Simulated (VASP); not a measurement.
Calculation: PBE GGA with D3 dispersion (Becke-Johnson damping), VASP's PBE PAW potentials (set 64) (plane waves; VASP).

VASP input:

### POSCAR
```
Br2
1
   12.0000000000     0.0000000000     0.0000000000
    0.0000000000    12.5000000000     0.0000000000
    0.0000000000     0.0000000000    13.0000000000
Br
2
Direct
  0.5000000000   0.5000000000   0.4115380000
  0.5000000000   0.5000000000   0.5884620000
```

**KPOINTS**
```
Automatic
0
G
 1 1 1
```

**INCAR**
```
# general
SYSTEM  = Br2
PREC    = Normal
ENCUT   = 450
LREAL   = Auto
LASPH   = .True.
SYMPREC = 1E-4

# electronic loop
EDIFF   = 1E-5
NELM    = 100
NELMIN  = 4
ALGO    = Normal
LMAXMIX = 4

# smearing
ISMEAR  = 0
SIGMA   = 0.05

# functional
GGA     = PE
IVDW    = 12

# ions
IBRION  = 2
NSW     = 70
ISIF    = 2
EDIFFG  = -0.03

# output
LWAVE   = .True.
LCHARG  = .False.
```

POTCAR, in this order: Br (PBE.64 set). Program: vasp_gam.

The run wrote:

OSZICAR:
```
       N       E                     dE             d eps       ncg     rms          rms(c)
DAV:   1     0.150673933354E+03    0.15067E+03   -0.27101E+03    22   0.646E+02
DAV:   2     0.466782367267E+02   -0.10400E+03   -0.10172E+03    44   0.868E+01
DAV:   3    -0.917647068054E+00   -0.47596E+02   -0.47512E+02    36   0.879E+01
DAV:   4    -0.331362774350E+01   -0.23960E+01   -0.23958E+01    36   0.245E+01
DAV:   5    -0.331882007896E+01   -0.51923E-02   -0.51922E-02    28   0.113E+00    0.647E+00
DAV:   6    -0.311066474392E+01    0.20816E+00   -0.12623E-01    36   0.252E+00    0.425E+00
DAV:   7    -0.301792704918E+01    0.92738E-01   -0.28129E-01    28   0.374E+00    0.436E-01
DAV:   8    -0.301623887499E+01    0.16882E-02   -0.22443E-02    28   0.104E+00    0.288E-01
DAV:   9    -0.301721458261E+01   -0.97571E-03   -0.35207E-04    28   0.144E-01    0.720E-02
DAV:  10    -0.301867352198E+01   -0.14589E-02   -0.45650E-04    25   0.132E-01    0.128E-01
DAV:  11    -0.301961390359E+01   -0.94038E-03   -0.19307E-04    33   0.718E-02    0.226E-02
DAV:  12    -0.302100061022E+01   -0.13867E-02   -0.22936E-04    33   0.788E-02    0.856E-02
DAV:  13    -0.302134174821E+01   -0.34114E-03   -0.27043E-05    33   0.278E-02    0.478E-02
DAV:  14    -0.302190585820E+01   -0.56411E-03   -0.41758E-05    25   0.338E-02    0.757E-02
DAV:  15    -0.302194298002E+01   -0.37122E-04   -0.24562E-06    25   0.810E-03    0.219E-02
DAV:  16    -0.302203381987E+01   -0.90840E-04   -0.35726E-06    22   0.958E-03    0.128E-02
DAV:  17    -0.302206715689E+01   -0.33337E-04   -0.11976E-06    30   0.504E-03    0.102E-02
DAV:  18    -0.302208375666E+01   -0.16600E-04   -0.67363E-07    22   0.408E-03    0.247E-03
DAV:  19    -0.302208798612E+01   -0.42295E-05   -0.40278E-08    17   0.131E-03
   1 F= -.30574494E+01 E0= -.30574494E+01  d E =-.305745E+01
       N       E                     dE             d eps       ncg     rms          rms(c)
DAV:   1    -0.302217704507E+01   -0.93288E-04   -0.57217E-02    25   0.137E+00    0.220E-01
DAV:   2    -0.302233018966E+01   -0.15314E-03   -0.16125E-03    25   0.294E-01    0.372E-02
DAV:   3    -0.302232101052E+01    0.91791E-05   -0.26442E-05    25   0.370E-02    0.224E-02
DAV:   4    -0.302231816121E+01    0.28493E-05   -0.13542E-05    17   0.241E-02
   2 F= -.30576639E+01 E0= -.30576639E+01  d E =-.214445E-03
       N       E                     dE             d eps       ncg     rms          rms(c)
DAV:   1    -0.302234516932E+01   -0.24159E-04   -0.43452E-03    28   0.377E-01    0.559E-02
DAV:   2    -0.302235829092E+01   -0.13122E-04   -0.12324E-04    22   0.812E-02    0.884E-03
DAV:   3    -0.302235874055E+01   -0.44963E-06   -0.15836E-06    14   0.969E-03    0.535E-03
DAV:   4    -0.302236010920E+01   -0.13686E-05   -0.17360E-06    14   0.876E-03
   3 F= -.30577103E+01 E0= -.30577103E+01  d E =-.260874E-03
```

### OUTCAR
```
------------------------ aborting loop because EDIFF is reached ----------------------------------------
 Edisp (eV)   -0.03535
  FORCE on cell =-STRESS in cart. coord.  units (eV):
  Direction    XX          YY          ZZ          XY          YZ          ZX
  --------------------------------------------------------------------------------------
  Total      -0.01073    -0.02006    -0.01684     0.00000     0.00000     0.00000
  in kB      -0.00881    -0.01648    -0.01383     0.00000     0.00000     0.00000
  external pressure =       -0.01 kB  Pullay stress =        0.00 kB
  volume of cell :     1950.00
      direct lattice vectors                 reciprocal lattice vectors
    12.000000000  0.000000000  0.000000000     0.083333333  0.000000000  0.000000000
     0.000000000 12.500000000  0.000000000     0.000000000  0.080000000  0.000000000
     0.000000000  0.000000000 13.000000000     0.000000000  0.000000000  0.076923077
 POSITION                                       TOTAL-FORCE (eV/Angst)
 -----------------------------------------------------------------------------------
      6.00000      6.25000      5.34696         0.000000      0.000000      0.001058
      6.00000      6.25000      7.65304         0.000000     -0.000000     -0.001058
 -----------------------------------------------------------------------------------
    total drift:                                0.000000     -0.000000     -0.000000
  FREE ENERGIE OF THE ION-ELECTRON SYSTEM (eV)
  ---------------------------------------------------
  free  energy   TOTEN  =        -3.0577103071 eV

  energy  without entropy=       -3.0577103070  energy(sigma->0) =       -3.05771031

 reached required accuracy - stopping structural energy minimisation
```
(Selected blocks of OUTCAR.)

**CONTCAR**
```
Br2
   1.00000000000000
    12.0000000000000000    0.0000000000000000    0.0000000000000000
     0.0000000000000000   12.5000000000000000    0.0000000000000000
     0.0000000000000000    0.0000000000000000   13.0000000000000000
  Br
     2
Direct
     0.5000000000000000    0.5000000000000000    0.4113049333349044
     0.5000000000000000    0.5000000000000000    0.5886950666650956
```

**OUTCAR**
```
 val. band max:       -6.6300114297   @ k =   0.0000   0.0000   0.0000

 cond. band min:      -4.4213276240   @ k =   0.0000   0.0000   0.0000


 Fermi energy:        -6.3900115253

 k-point     1 :       0.0000    0.0000    0.0000
  band No.  band energies     occupation
      1     -21.7696      2.00000
      2     -18.9782      2.00000
      3     -10.6292      2.00000
      4      -8.6225      2.00000
      5      -8.6224      2.00000
      6      -6.6301      2.00000
      7      -6.6300      2.00000
      8      -4.4213      0.00000
      9      -0.4181      0.00000
     10       0.5604      0.00000
     11       0.6021      0.00000
```

The cell is a molecule in a box.
